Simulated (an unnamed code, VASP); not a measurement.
## InP (F-43m) in two plane-wave programs

Wanted: the spread between two codes on one cell, functional and k mesh. The cell is taken from a series of runs on this material, whose earlier steps may have relaxed, scaled, displaced or heated it; both programs get it as it stands.

Program: the unnamed code. Level of theory: plane waves, with VASP 6.6.1 beside it; r2SCAN. Results are calculated unless marked as measured.

**1. Set-up**

The cell holds 54 atoms: 27 In and 27 P. Cell: a = 12.532 Å, b = 12.532 Å, c = 12.532 Å, α = 60.0°, β = 60.0°, γ = 60.0°.

**2. VASP: single point, r2SCAN**

A single point takes one fixed geometry, so differences don't come from the geometry; what else differs is listed under the comparison.

Lines of VASP's logs that name or quote its potential files are left out.

The input, INCAR:

```
SYSTEM = InP
PREC = Accurate
ENCUT = 440
EDIFF = 1E-06
NELM = 120
ISMEAR = -1
SIGMA = 0.01
LREAL = Auto
ALGO = Normal
METAGGA = R2SCAN
LASPH = .TRUE.
NBANDS = 288
LORBIT = 11
LWAVE = .FALSE.
LCHARG = .FALSE.
ISIF = 2
ISYM = 2
GGA_COMPAT = .FALSE.
EFERMI = MIDGAP
LMIXTAU = .TRUE.
NCORE = 2
```

The input, POSCAR:

```
InP
1.0
    0.0000000000      8.8613319841      8.8613319841
    8.8613319841      0.0000000000      8.8613319841
    8.8613319841      8.8613319841      0.0000000000
In P
27 27
Direct
    0.0000000000      0.0000000000      1.0000000000
    0.0000000000      0.0000000000      0.3333333333
    0.0000000000      0.0000000000      0.6666666667
    0.0000000000      0.3333333333      1.0000000000
    0.0000000000      0.3333333333      0.3333333333
    0.0000000000      0.3333333333      0.6666666667
    0.0000000000      0.6666666667      1.0000000000
    0.0000000000      0.6666666667      0.3333333333
    0.0000000000      0.6666666667      0.6666666667
    0.3333333333      0.0000000000      1.0000000000
    0.3333333333      0.0000000000      0.3333333333
    0.3333333333      0.0000000000      0.6666666667
    0.3333333333      0.3333333333      1.0000000000
    0.3333333333      0.3333333333      0.3333333333
    0.3333333333      0.3333333333      0.6666666667
    0.3333333333      0.6666666667      1.0000000000
    0.3333333333      0.6666666667      0.3333333333
    0.3333333333      0.6666666667      0.6666666667
    0.6666666667      0.0000000000      1.0000000000
    0.6666666667      0.0000000000      0.3333333333
    0.6666666667      0.0000000000      0.6666666667
    0.6666666667      0.3333333333      1.0000000000
    0.6666666667      0.3333333333      0.3333333333
    0.6666666667      0.3333333333      0.6666666667
    0.6666666667      0.6666666667      1.0000000000
    0.6666666667      0.6666666667      0.3333333333
    0.6666666667      0.6666666667      0.6666666667
    0.0833333333      0.0833333333      0.0833333333
    0.0833333333      0.0833333333      0.4166666667
    0.0833333333      0.0833333333      0.7500000000
    0.0833333333      0.4166666667      0.0833333333
    0.0833333333      0.4166666667      0.4166666667
    0.0833333333      0.4166666667      0.7500000000
    0.0833333333      0.7500000000      0.0833333333
    0.0833333333      0.7500000000      0.4166666667
    0.0833333333      0.7500000000      0.7500000000
    0.4166666667      0.0833333333      0.0833333333
    0.4166666667      0.0833333333      0.4166666667
    0.4166666667      0.0833333333      0.7500000000
    0.4166666667      0.4166666667      0.0833333333
    0.4166666667      0.4166666667      0.4166666667
    0.4166666667      0.4166666667      0.7500000000
    0.4166666667      0.7500000000      0.0833333333
    0.4166666667      0.7500000000      0.4166666667
    0.4166666667      0.7500000000      0.7500000000
    0.7500000000      0.0833333333      0.0833333333
    0.7500000000      0.0833333333      0.4166666667
    0.7500000000      0.0833333333      0.7500000000
    0.7500000000      0.4166666667      0.0833333333
    0.7500000000      0.4166666667      0.4166666667
    0.7500000000      0.4166666667      0.7500000000
    0.7500000000      0.7500000000      0.0833333333
    0.7500000000      0.7500000000      0.4166666667
    0.7500000000      0.7500000000      0.7500000000
```

The input, KPOINTS:

```
Points of the shifted mesh
1
Reciprocal
 0.2500000000  0.2500000000  0.2500000000 1
```

PAW data sets: In_d and P (PBE family, release 64).

The run is started by

```
$ mpirun -np 8 vasp_std
```

Numbers of over 12 decimals in the logs are rounded to 6 here.

What it wrote:

```text
[banner, memory and clock lines left out]
running    8 mpi-ranks, on    1 nodes
[...]
|                                                                             |
|               ----> ADVICE to this user running VASP <----                  |
|                                                                             |
|     You enforced a specific xc type in the INCAR file but a different       |
|     [... a line on the potential file left out ...]
|     I HOPE YOU KNOW WHAT YOU ARE DOING!                                     |
|                                                                             |

 LDA part: xc-table for (None), standard interpolation
 POSCAR, INCAR and KPOINTS ok, starting setup
[...]
entering main loop
       N       E                     dE             d eps       ncg     rms          rms(c)
DAV:   1     0.474782664746E+04    0.47478E+04   -0.19036E+05   576   0.178E+03
DAV:   2     0.585954630529E+02   -0.46892E+04   -0.45989E+04   576   0.501E+02
DAV:   3    -0.865717596572E+03   -0.92431E+03   -0.86656E+03   624   0.236E+02
DAV:   4    -0.961434125930E+03   -0.95717E+02   -0.94062E+02   712   0.704E+01
[...]
DAV:  24    -0.867487612317E+03   -0.45929E-04   -0.26557E-05   624   0.127E-02    0.118E-02
DAV:  25    -0.867487619745E+03   -0.74279E-05   -0.16360E-05   624   0.101E-02    0.823E-03
DAV:  26    -0.867487619415E+03    0.32996E-06   -0.20634E-06   400   0.633E-03
   1 F= -.86748762E+03 E0= -.86748762E+03  d E =0.000000E+00
```

Parts of OUTCAR (step 2):

```text
  Total        3.5472042      3.5472042      3.5472042      0.0000000     -0.0000000      0.0000000
  in kB        4.0838497      4.0838497      4.0838497      0.0000000     -0.0000000      0.0000000
  external PRESSURE =       4.0838497 kB  Pullay stress =       0.0000000 kB

 POSITION                                       TOTAL-FORCE (eV/Angst)
 -----------------------------------------------------------------------------------
      0.00000      0.00000      0.00000         0.000000     -0.000000      0.000000
      2.95378      2.95378      0.00000         0.000000     -0.000000      0.000000
      5.90755      5.90755      0.00000        -0.000000      0.000000      0.000000
      2.95378      0.00000      2.95378         0.000000     -0.000000      0.000000
      5.90755      2.95378      2.95378         0.000000      0.000000     -0.000000
      8.86133      5.90755      2.95378         0.000000      0.000000      0.000000
      5.90755      0.00000      5.90755         0.000000      0.000000      0.000000
      8.86133      2.95378      5.90755         0.000000     -0.000000     -0.000000
     11.81511      5.90755      5.90755         0.000000      0.000000      0.000000
      0.00000      2.95378      2.95378         0.000000     -0.000000      0.000000
      2.95378      5.90755      2.95378         0.000000      0.000000      0.000000
      5.90755      8.86133      2.95378         0.000000      0.000000      0.000000
      2.95378      2.95378      5.90755         0.000000      0.000000      0.000000
      5.90755      5.90755      5.90755         0.000000     -0.000000      0.000000
[...]
-----------------------------------------------------------------------------------
    total drift:                               -0.000005     -0.000005     -0.000007

  FREE ENERGIE OF THE ION-ELECTRON SYSTEM (eV)
  ---------------------------------------------------
  free  energy   TOTEN  =      -867.4876194153 eV

  energy  without entropy=     -867.4876194153  energy(sigma->0) =     -867.48761942

[... 3 further parts left out ...]
[key lines of the parts left out:]
E-fermi :   5.5718
```

The run ends at a pressure of 0.41 GPa.

**3. The unnamed code: single point, r2SCAN**

The unnamed code runs on its PAW soft_1 files.

The same cell, functional, mesh and smearing now go to the unnamed code.

The input, input.yaml:

```yaml
crystal:
  lattice:
    - [0.0, 8.8613319841, 8.8613319841]
    - [8.8613319841, 0.0, 8.8613319841]
    - [8.8613319841, 8.8613319841, 0.0]
  atoms:
    - { symbol: In, position: [0.0, 0.0, 0.0] }
    - { symbol: P, position: [0.0833333333, 0.0833333333, 0.0833333333] }
    - { symbol: In, position: [0.0, 0.0, 0.3333333333] }
    - { symbol: P, position: [0.0833333333, 0.0833333333, 0.4166666667] }
    - { symbol: In, position: [0.0, 0.0, 0.6666666667] }
    - { symbol: P, position: [0.0833333333, 0.0833333333, 0.75] }
    - { symbol: In, position: [0.0, 0.3333333333, 0.0] }
    - { symbol: P, position: [0.0833333333, 0.4166666667, 0.0833333333] }
    - { symbol: In, position: [0.0, 0.3333333333, 0.3333333333] }
    - { symbol: P, position: [0.0833333333, 0.4166666667, 0.4166666667] }
    - { symbol: In, position: [0.0, 0.3333333333, 0.6666666667] }
    - { symbol: P, position: [0.0833333333, 0.4166666667, 0.75] }
    - { symbol: In, position: [0.0, 0.6666666667, 0.0] }
    - { symbol: P, position: [0.0833333333, 0.75, 0.0833333333] }
    - { symbol: In, position: [0.0, 0.6666666667, 0.3333333333] }
    - { symbol: P, position: [0.0833333333, 0.75, 0.4166666667] }
    - { symbol: In, position: [0.0, 0.6666666667, 0.6666666667] }
    - { symbol: P, position: [0.0833333333, 0.75, 0.75] }
    - { symbol: In, position: [0.3333333333, 0.0, 0.0] }
    - { symbol: P, position: [0.4166666667, 0.0833333333, 0.0833333333] }
    - { symbol: In, position: [0.3333333333, 0.0, 0.3333333333] }
    - { symbol: P, position: [0.4166666667, 0.0833333333, 0.4166666667] }
    - { symbol: In, position: [0.3333333333, 0.0, 0.6666666667] }
    - { symbol: P, position: [0.4166666667, 0.0833333333, 0.75] }
    - { symbol: In, position: [0.3333333333, 0.3333333333, 0.0] }
    - { symbol: P, position: [0.4166666667, 0.4166666667, 0.0833333333] }
    - { symbol: In, position: [0.3333333333, 0.3333333333, 0.3333333333] }
    - { symbol: P, position: [0.4166666667, 0.4166666667, 0.4166666667] }
    - { symbol: In, position: [0.3333333333, 0.3333333333, 0.6666666667] }
    - { symbol: P, position: [0.4166666667, 0.4166666667, 0.75] }
    - { symbol: In, position: [0.3333333333, 0.6666666667, 0.0] }
    - { symbol: P, position: [0.4166666667, 0.75, 0.0833333333] }
    - { symbol: In, position: [0.3333333333, 0.6666666667, 0.3333333333] }
    - { symbol: P, position: [0.4166666667, 0.75, 0.4166666667] }
    - { symbol: In, position: [0.3333333333, 0.6666666667, 0.6666666667] }
    - { symbol: P, position: [0.4166666667, 0.75, 0.75] }
    - { symbol: In, position: [0.6666666667, 0.0, 0.0] }
    - { symbol: P, position: [0.75, 0.0833333333, 0.0833333333] }
    - { symbol: In, position: [0.6666666667, 0.0, 0.3333333333] }
    - { symbol: P, position: [0.75, 0.0833333333, 0.4166666667] }
    - { symbol: In, position: [0.6666666667, 0.0, 0.6666666667] }
    - { symbol: P, position: [0.75, 0.0833333333, 0.75] }
    - { symbol: In, position: [0.6666666667, 0.3333333333, 0.0] }
    - { symbol: P, position: [0.75, 0.4166666667, 0.0833333333] }
    - { symbol: In, position: [0.6666666667, 0.3333333333, 0.3333333333] }
    - { symbol: P, position: [0.75, 0.4166666667, 0.4166666667] }
    - { symbol: In, position: [0.6666666667, 0.3333333333, 0.6666666667] }
    - { symbol: P, position: [0.75, 0.4166666667, 0.75] }
    - { symbol: In, position: [0.6666666667, 0.6666666667, 0.0] }
    - { symbol: P, position: [0.75, 0.75, 0.0833333333] }
    - { symbol: In, position: [0.6666666667, 0.6666666667, 0.3333333333] }
    - { symbol: P, position: [0.75, 0.75, 0.4166666667] }
    - { symbol: In, position: [0.6666666667, 0.6666666667, 0.6666666667] }
    - { symbol: P, position: [0.75, 0.75, 0.75] }
basis:
  ecutwfc: 500
  xc_grid: 2
hamiltonian:
  xc: r2scan
  pseudopotentials: { kind: paw, paw: { folder: soft_1 } }
kpoints:
  mp_grid: { grid: [1, 1, 1], shift: [0.25, 0.25, 0.25] }
scf:
  occupations: { method: fermi_dirac, width: 0.01 }
  max_iter: 100
  lower_state_search: "off"
checkpoint:
  write: "../pristine.sampling_quarter.run"
  compress: false
  write_wavefunctions: false
  write_every: 100000
```

The run is started by

```
$ dft run input.yaml --threads 32 --pin off --max-ram 84787MiB --backend cuda --events-out ev --progress --plain --runs-dir out --max-vram 78GiB
```

What it wrote:

```text
Engine: dft, aarch64-unknown-linux-gnu
Pseudopotentials: kind: paw
Pseudopotential: In, paw, valence charge 13, recommended cutoff 500 eV (meta_gga), soft_1/In.paw
Pseudopotential: P, paw, valence charge 5, recommended cutoff 500 eV (meta_gga), soft_1/P.paw
Functional definition: r2SCAN
  parameter k0 = 0.174
  parameter k1 = 0.065
  parameter a1 = 4.9479
  exchange = r2scan_x(k0 = k0, k1 = k1, a1 = a1)
  correlation = r2scan_c
device memory: the entry about to start is reckoned to put 6.2 GiB on a device that reports 131.1 GiB free (of which the cap on the GPU budget leaves the run 78.0 GiB)
GPU FFT provider: cuFFT
GPU libraries: cuBLAS 13.8.1, cuFFT 12.4.0, cuSOLVER 12.3.2
GPU matrix products: emulated (plane waves: as basis.precision tells), large ones in fixed point in workspaces of 1.00 GiB
Crystal: 54 atoms, lattice volume = 1391.640 Å³
Basis set: ecut = 500 eV, 35557 PW (Γ), exchange–correlation on 192×192×192 points (8 copies of the dense FFT grid, shifted against one another)
Bands: 297, of which v1, the nominal top of the filled ones, is band 243 counted from 1 (242 counted from 0)
Symmetry: 162 space group operations
k-points: 1
Non-local potential: In, projectors of the file, l = 0: 2, l = 1: 2, l = 2: 2, l = 3: 1
Non-local potential: P, projectors of the file, l = 0: 2, l = 1: 2, l = 2: 1
PAW form: soft (Blöchl's): semilocal exchange-correlation on the pseudo side does not see the compensation charge
PAW frozen core: In, regenerated for the run's functional (the file was generated under x = pbe(κ = 0.804, μ = 0.219515), c = pbe(β = 0.066725))
PAW frozen core: P, regenerated for the run's functional (the file was generated under x = pbe(κ = 0.804, μ = 0.219515), c = pbe(β = 0.066725))
PAW one-centre angular grid: In, 590 points (default); XC on 160 Gauss nodes
PAW one-centre angular grid: P, 302 points (default); XC on 160 Gauss nodes
Initial density: superposition of atomic densities (chi_scale 0.1, normalization cell, long waves kept (reshape's long-wave potential 0.00 eV rms))
Initial wavefunctions: pseudopotential atomic-orbital guess
GPU buffer pool allocated for 884736 grid points (all kernels)
GPU transforms: local potential and band sums: pruned to the plane-wave sphere, on 96×96×96
Functional: x = r2scan, c = r2scan; τ floored in thin density (d = 2e-4 eV/Å³)
SCF iter   1: F=-172027.594379 eV  HF=-172036.856143 eV  |Δ(HF+E_count)|=         —  Δρ=3.64e-2  dr2=2.41e1  dr2_τ=6.55e-1  Hψ=1331
preconditioner: auto → Resta (q_TF=auto, 2.290 Å⁻¹)  ε∞=3.6  [insulator: Δε(μ)=1.803 eV  Ē_g=13.676 eV  σ=0.010 eV  W_gap=1.00  n_scr=282 (ndim 8)  ℏωp=21.9 eV  f_vac=0.000  D(μ)=0.00/eV (n_scr^D=0)  ε∞_Penn≈3.6]
SCF iter   2: F=-172033.157602 eV  HF=-172033.728016 eV  |Δ(HF+E_count)|=    3.13e0  Δρ=2.06e-2  dr2=5.97e0  dr2_τ=3.69e-2  Hψ=420
SCF iter   3: F=-172034.069821 eV  HF=-172034.047976 eV  |Δ(HF+E_count)|=   3.20e-1  Δρ=3.97e-3  dr2=2.63e-1  dr2_τ=6.10e-3  Hψ=365
automatic band count: iteration 3 solves 281 bands in place of 297: the levels show a gap, and the empty bands left out lie too high to hold charge; the band table lists the bands solved (type scf.n_extra_bands for more)
SCF iter   4: F=-172034.090439 eV  HF=-172034.090734 eV  |Δ(HF+E_count)|=   4.28e-2  Δρ=7.93e-4  dr2=1.46e-2  dr2_τ=4.27e-4  Hψ=508
SCF iter   5: F=-172034.094487 eV  HF=-172034.094242 eV  |Δ(HF+E_count)|=   3.51e-3  Δρ=3.02e-4  dr2=1.01e-3  dr2_τ=1.46e-5  Hψ=502
SCF iter   6: F=-172034.087330 eV  HF=-172034.087320 eV  |Δ(HF+E_count)|=   6.92e-3  Δρ=3.65e-5  dr2=2.17e-5  dr2_τ=6.61e-7  Hψ=494
SCF iter   7: F=-172034.089054 eV  HF=-172034.089054 eV  |Δ(HF+E_count)|=   1.73e-3  Δρ=5.41e-6  dr2=4.53e-7  dr2_τ=1.08e-8  Hψ=521
SCF iter   8: F=-172034.089054 eV  HF=-172034.089054 eV  |Δ(HF+E_count)|=   3.77e-7  Δρ=9.37e-7  dr2=1.88e-8  dr2_τ=3.12e-10  Hψ=652
SCF 1 converged in 8 iterations: F = -172034.089054 eV  dr2 = 1.88e-8
  greatest PAW one-centre occupation: 0.981 electrons in one spin orbital (limit 2), on the In atom at site 52 (counted from 0), in its partial waves of l = 2
SCF converged after 8 iterations
Free energy (F): -172034.089054 eV
Harris-Foulkes:  -172034.089054 eV  (|F-HF|=7.04e-9)
Internal energy: -172034.089054 eV  (E = F + TS)
E sigma→0 (E₀):  -172034.089054 eV
Fermi energy:    7.371134 eV
--- Per-component energies (eV) ---
  E_band       = -1752.247887
  E_kinetic    = 7757.212719
  E_local      = -36368.882512  (includes V_loc(G=0)·N_el)
  E_nonlocal   = 9698.782477
  E_hartree    = 14611.274968
  E_xc         = -5377.613687
  E_vxc        = -4298.246051  (∫ρ·V_xc dr)
  E_paw        = -129679.089625  (= ΣΔE_a)
  E_vpaw       = -8015.668261  (= ΣTr[D̂ρ^β])
  E_aug_tail   = -0.002094  (compensation charges beyond the density's cutoff)
  E_vtau       = 252.012621  (kinetic-family band-sum trace: ∫τ·v_τ [+ j·A + Jᵃ·Aᵃ] dr)
  E_ewald      = -32699.388400
  E_core_change = 23.617098  (= ΣΔE_core)
  E_smearing   = -0.000000  (= −TS)
  E_closure    = -0.000000  (closes the sum)
  Σ components = -172034.089054   (vs F -172034.089054, Δ=0.00e0)
```

It took 1.9 s on 1 × NVIDIA GB200 (shared by up to 2 runs) with 32 threads of Arm Neoverse V2, shared host; peak memory 1.4 GiB.

**4. Side by side**

Known differences besides the potentials themselves: VASP keeps PBE cores, the unnamed code makes them for the functional; the cutoff is 500 eV in the unnamed code and 440 eV in VASP (PREC = Accurate, projectors in real space). Total energies have different zeros and are not compared.

Both answers:

```csv
quantity,unnamed code,VASP,difference
gap on the k mesh (eV),1.712,1.719,-0.007
```

A gap on the mesh is an upper bound, since the band edges may lie between its points.

**5. What came out**

```yaml
difference_in_gap_on_the_k_mesh_single_point_r2scan: -0.0069 eV
```

**Reading.** The difference in gap on the k mesh is -0.0069 eV (single point, r2SCAN), within the 0.08 eV picked in this series as the mark of a large difference. 1 further pair of this series is not shown here. Such differences can come from data sets, numerical settings and the points named under the comparisons, not from the functional's error against experiment.

[Lines on the potential files, build, host, timing and source positions are cut from VASP's logs without a mark.]

[Logs are printed without paths, hosts, clocks, repeated set-up lines and the standing remarks that a program may print on its own settings, such as how far it seeks lower states.]

[Hosts, paths, dates, database ids (printed as entryN), source tags and the programs' standing remarks are cut or masked in the printed files.]

[VASP runs that did not converge can be left out without a line of their own.]
